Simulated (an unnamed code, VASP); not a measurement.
# Al2H3N2F (H-AlN-F chair under H-AlN-H chair, AC) in two plane-wave programs, part 2 of 2

Wanted: the spread between two codes on one cell, functional and k mesh.  The cell is taken from a series of runs on this material, whose earlier steps may have relaxed or scaled it; both programs get it as it stands.

VASP 6.6.1 and the unnamed code.

So far: Starting point; the unnamed code: relaxation, PBE with D3(BJ).

**3. VASP: single point, PBE with D3(BJ)**

Level of this step: PBE with D3(BJ); plane waves and PAW (F, N, Al, H) (VASP).

The same cell, functional, mesh and smearing now go to VASP, with its own data sets and cutoff.

Lines of VASP's logs that name or quote its potential files are left out.

INCAR

```
SYSTEM = Al2H3N2F
PREC = Accurate
ENCUT = 520
EDIFF = 1E-06
NELM = 120
ISMEAR = -1
SIGMA = 0.05
LREAL = .FALSE.
ALGO = Normal
GGA = PE
IVDW = 12
NBANDS = 21
LORBIT = 11
LWAVE = .FALSE.
LCHARG = .FALSE.
ISIF = 2
LDIPOL = .TRUE.
IDIPOL = 3
DIPOL = 0.5 0.5 0.499
LVHAR = .TRUE.
LASPH = .TRUE.
GGA_COMPAT = .FALSE.
NELMDL = -8
KPAR = 2
```

POSCAR

```
Al2H3N2F
1.0
    3.1680000000      0.0000000000      0.0000000000
   -1.5840000000      2.7435680000      0.0000000000
    0.0000000000      0.0000000000     48.8200000000
F N Al H
1 2 2 3
Direct
    0.6666667274      0.3333334548      0.4086439984
    0.6666667274      0.3333334548      0.4348627612
    0.3333333941      0.6666667881      0.5471118394
    0.3333333941      0.6666667881      0.4479721426
    0.0000000607      0.0000001215      0.5602212208
    0.3333333941      0.6666667881      0.4791069234
    0.3333333941      0.6666667881      0.5262187628
    0.0000000607      0.0000001215      0.5913560016
```

KPOINTS

```
Automatic mesh
0
Gamma
12 12 1
0 0 0
```

The projector-augmented-wave data sets are F, N, Al and H (PBE family, release 64).

Command:

```bash
> mpirun -np 2 vasp_std
```

Numbers of over 12 decimals in the logs are rounded to 6 here.

Output:

```text
[banner, memory and clock lines left out]
running    2 mpi-ranks, on    1 nodes
 distrk:  each k-point on    1 cores,    2 groups
 distr:  one band on    1 cores,    1 groups

 POSCAR found type information on POSCAR F N AlH
 POSCAR found :  4 types and       8 ions
 LDA part: xc-table for (Slater+PW92), standard interpolation
 POSCAR, INCAR and KPOINTS ok, starting setup
 FFT: planning ... GRIDC
 FFT: planning ... GRID_SOFT
 FFT: planning ... GRID
 WAVECAR not read
 entering main loop
       N       E                     dE             d eps       ncg     rms          rms(c)
DAV:   1     0.201375302787E+03    0.20138E+03   -0.92599E+03   918   0.864E+02
DAV:   2    -0.282812299913E+01   -0.20420E+03   -0.19101E+03  1165   0.194E+02
DAV:   3    -0.427982476904E+02   -0.39970E+02   -0.39240E+02  1027   0.966E+01
DAV:   4    -0.441812549295E+02   -0.13830E+01   -0.13798E+01  1158   0.218E+01
DAV:   5    -0.441957118874E+02   -0.14457E-01   -0.14452E-01  1093   0.205E+00
DAV:   6    -0.441959846458E+02   -0.27276E-03   -0.27275E-03  1176   0.306E-01
DAV:   7    -0.441959899575E+02   -0.53117E-05   -0.53114E-05  1130   0.352E-02
DAV:   8    -0.441959902117E+02   -0.25423E-06   -0.25427E-06  1152   0.700E-03    0.134E+01
DAV:   9    -0.395576230957E+02    0.46384E+01   -0.11404E+01   953   0.199E+01    0.593E+00
DAV:  10    -0.392032231149E+02    0.35440E+00   -0.17868E+00  1031   0.756E+00    0.345E+00
DAV:  11    -0.390723740653E+02    0.13085E+00   -0.54088E-01  1042   0.480E+00    0.822E-01
DAV:  12    -0.390553078039E+02    0.17066E-01   -0.88628E-02  1077   0.230E+00    0.401E-01
DAV:  13    -0.390515558035E+02    0.37520E-02   -0.34334E-02  1128   0.108E+00    0.266E-01
DAV:  14    -0.390502920934E+02    0.12637E-02   -0.82121E-03  1073   0.574E-01    0.724E-02
[...]
DAV:  21    -0.390508066645E+02   -0.53481E-04   -0.57205E-06   860   0.782E-03    0.296E-03
DAV:  22    -0.390508557964E+02   -0.49132E-04   -0.65315E-06   841   0.870E-03    0.187E-03
DAV:  23    -0.390508702158E+02   -0.14419E-04   -0.75596E-07   870   0.439E-03    0.841E-04
DAV:  24    -0.390508844547E+02   -0.14239E-04   -0.34188E-07   814   0.206E-03    0.751E-04
DAV:  25    -0.390508934917E+02   -0.90371E-05   -0.23121E-07   826   0.137E-03    0.360E-04
DAV:  26    -0.390509024555E+02   -0.89638E-05   -0.46467E-07   741   0.163E-03    0.411E-04
DAV:  27    -0.390509046957E+02   -0.22402E-05   -0.59077E-08   778   0.805E-04    0.234E-04
DAV:  28    -0.390509056722E+02   -0.97652E-06   -0.16507E-08   696   0.617E-04
   1 F= -.39740942E+02 E0= -.39739216E+02  d E =-.345204E-02
```

Parts of OUTCAR (step 3):

```text
ion  position               nearest neighbor table
   1  0.667  0.333  0.409-   2 1.28
   2  0.667  0.333  0.435-   1 1.28   4 1.94   4 1.94   4 1.94
   3  0.333  0.667  0.547-   7 1.02   5 1.94   5 1.94   5 1.94
   4  0.333  0.667  0.448-   6 1.52   2 1.94   2 1.94   2 1.94
   5  0.000  0.000  0.560-   8 1.52   3 1.94   3 1.94   3 1.94
   6  0.333  0.667  0.479-   4 1.52
   7  0.333  0.667  0.526-   3 1.02
   8  0.000  0.000  0.591-   5 1.52

  LATTYP: Found a hexagonal cell.
 ALAT       =     3.1680000000
 C/A-ratio  =    15.4103535354

 Subroutine GETGRP returns: Found  6 space group operations
 (whereof  6 operations were pure point group operations)

The static configuration has the point symmetry C_3v.

 Found     19 irreducible k-points:

   k-points           NKPTS =     19   k-points in BZ     NKDIM =     19   number of bands    NBANDS=     21

   dimension x,y,z NGX =    24 NGY =   24 NGZ =  378
   dimension x,y,z NGXF=    48 NGYF=   48 NGZF=  756

   ENCUT  =  520.0 eV  38.22 Ry    6.18 a.u.   5.89  5.89 90.77*2*pi/ulx,y,z

   NELECT =      26.0000    total number of electrons

 k-points in reciprocal lattice and weights: Automatic mesh
   0.00000000  0.00000000  0.00000000       0.007
   0.08333333  0.00000000  0.00000000       0.042
   0.16666667  0.00000000  0.00000000       0.042
   0.25000000  0.00000000  0.00000000       0.042
   0.33333333 -0.00000000  0.00000000       0.042
   0.41666667  0.00000000  0.00000000       0.042
   0.50000000  0.00000000  0.00000000       0.021
   0.08333333  0.08333333  0.00000000       0.042
   0.16666667  0.08333333  0.00000000       0.083
[...]
0.33333333  0.25000000  0.00000000       0.083
   0.33333333  0.33333333  0.00000000       0.014

 dipolmoment           0.000000      0.000000      0.251450 electrons x Angstroem

 average (electrostatic) potential at core
       1 -88.1931       2 -76.3339       3 -70.9545       4 -85.6736       5 -81.6393
       6 -40.9101       7 -42.1993       8 -36.6985

 E-fermi :  -3.7486

 k-point     1 :       0.0000    0.0000    0.0000
  band No.  band energies     occupation
    ...
     10      -7.5404      2.00000
     11      -5.3480      2.00000
     12      -4.8260      2.00000
     13      -4.8260      2.00000
     14      -3.8253      1.64527
     15      -1.5987      0.00000
     16      -0.9122      0.00000
     17      -0.6738      0.00000
     18      -0.2943      0.00000
     19       0.2488      0.00000
    ...

 k-point     2 :       0.0833    0.0000    0.0000
  band No.  band energies     occupation
    ...
      9      -7.7455      2.00000
     10      -7.5826      2.00000
     11      -5.4859      2.00000
     12      -4.9766      2.00000
     13      -4.8876      2.00000
     14      -3.5620      0.04677
     15      -1.4498      0.00000
     16      -0.7822      0.00000
     17      -0.5359      0.00000
     18      -0.1541      0.00000
    ...

 k-point     3 :       0.1667    0.0000    0.0000
  band No.  band energies     occupation
    ...
      9      -8.1660      2.00000
     10      -7.6929      2.00000
     11      -6.1882      2.00000
     12      -5.0493      2.00000
     13      -4.9204      2.00000
     14      -2.9489      0.00000
     15      -1.1193      0.00000
     16      -0.4018      0.00000
     17      -0.1254      0.00000
     18       0.2598      0.00000
    ...

 Edisp (eV)   -0.69004

  Total      -0.63118    -0.63118    15.71213     0.00000     0.00000    -0.00000
  in kB      -2.38321    -2.38321    59.32626     0.00000     0.00000    -0.00000
  external pressure =       18.19 kB  Pullay stress =        0.00 kB

  energy-cutoff  :      520.00
  volume of cell :      424.33
      direct lattice vectors                 reciprocal lattice vectors
     3.168000000  0.000000000  0.000000000     0.315656566  0.182244435  0.000000000
    -1.584000000  2.743568000  0.000000000     0.000000000  0.364488870  0.000000000
     0.000000000  0.000000000 48.820000000     0.000000000  0.000000000  0.020483408

 POSITION                                       TOTAL-FORCE (eV/Angst)
 -----------------------------------------------------------------------------------
      1.58400      0.91452     19.95000         0.000000     -0.000000     -9.179072
      1.58400      0.91452     21.23000        -0.000000     -0.000000      8.010784
      0.00000      1.82905     26.71000         0.000000     -0.000000     -0.101570
      0.00000      1.82905     21.87000         0.000000     -0.000000      0.277825
     -0.00000      0.00000     27.35000         0.000000      0.000000     -0.395800
      0.00000      1.82905     23.39000         0.000000     -0.000000      0.933632
      0.00000      1.82905     25.69000        -0.000000     -0.000000     -0.435647
     -0.00000      0.00000     28.87000         0.000000     -0.000000      0.889848
 -----------------------------------------------------------------------------------
    total drift:                               -0.000000     -0.001217      0.000419

  FREE ENERGIE OF THE ION-ELECTRON SYSTEM (eV)
  ---------------------------------------------------
  free  energy   TOTEN  =       -39.7409420811 eV

  energy  without entropy=      -39.7374900437  energy(sigma->0) =      -39.73921606

 vacuum level on the upper side and lower side of the slab         4.441        -0.793

 total charge
# of ion       s       p       d       tot
------------------------------------------
    1        1.752   4.401   0.000   6.153
    2        1.230   2.617   0.000   3.847
    3        1.226   2.660   0.000   3.886
    4        0.401   0.450   0.000   0.851
    5        0.393   0.436   0.000   0.829
    6        0.575   0.008   0.000   0.584
    7        0.642   0.085   0.000   0.728
    8        0.575   0.009   0.000   0.583
--------------------------------------------------
tot          6.795  10.666   0.000  17.461

[... 3 further parts left out ...]
```

**4. Comparison**

Known differences besides the PAW data sets themselves: the unnamed code cuts the interaction across the vacuum, VASP repeats the sheet with a dipole correction; the cutoff is 420 eV in the unnamed code and 520 eV in VASP. Total energies have different zeros and are not compared.

Forces (eV/Å; atoms numbered as in POSCAR):

| atom | unnamed code x, y, z | VASP x, y, z |
| --- | --- | --- |
| F1 | 0.000, 0.000, -8.575 | 0.000, 0.000, -9.179 |
| N2 | 0.000, 0.000, 7.409 | 0.000, 0.000, 8.011 |
| N3 | 0.000, 0.000, -0.116 | 0.000, 0.000, -0.102 |
| Al4 | 0.000, 0.000, 0.278 | 0.000, 0.000, 0.278 |
| Al5 | 0.000, 0.000, -0.395 | 0.000, 0.000, -0.396 |
| H6 | 0.000, 0.000, 0.931 | 0.000, 0.000, 0.934 |
| H7 | 0.000, 0.000, -0.419 | 0.000, 0.000, -0.436 |
| H8 | 0.000, 0.000, 0.887 | 0.000, 0.000, 0.890 |

The forces differ by 174 meV/Å r.m.s., which is 6.9 % of the r.m.s. force of 2.50 eV/Å (both taken over all components).

**5. Results**

```yaml
r_m_s_force_difference_single_point_pbe_with_d3_bj: 6.9 % of the r.m.s. force
```

**Reading.** The r.m.s. force difference is 6.9 % of the r.m.s. force (single point, PBE with D3(BJ)), beyond the 3 % picked in this series as the mark of a large difference. No further run finished for the single point, PBE with D3(BJ) pair, so its cause stays open. 1 further run on this material is not shown. How closely two codes agree says nothing of how well the functional describes the real material.

[Lines on the potential files, build, host, timing and source positions are cut from VASP's logs without a mark.]

[Logs are printed without paths, hosts, clocks, repeated set-up lines and the standing remarks that a program may print on its own settings, such as how far it seeks lower states.]

[Hosts, paths, dates, database ids (printed as entryN), source tags and the programs' standing remarks are cut or masked in the printed files.]
